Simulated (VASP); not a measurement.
A periodic (001) film of MgO (rock salt) under biaxial in-plane strain, normal axis and ions relaxed with PBEsol. Gaps from PBEsol in VASP (PAW), over mesh and path in the film cell's folded zone.

```csv
strain (%),gap (eV)
-1,4.766
+0,4.657
+1,4.511
```

### Question
Take the slope on the side of tension and predict the gap at +2 %.

### Answer
The slope is -0.146 eV per cent, which gives 4.657 + (-0.146)(+2) = 4.37 eV. The run gave 4.36 eV, within about 0.01 eV of the line.

Runs of the series that failed, ran out of time, didn't relax or are held back are left out.

The compound is MgO in the rock salt structure. Strain is counted from a cubic lattice constant of 4.21 Å.
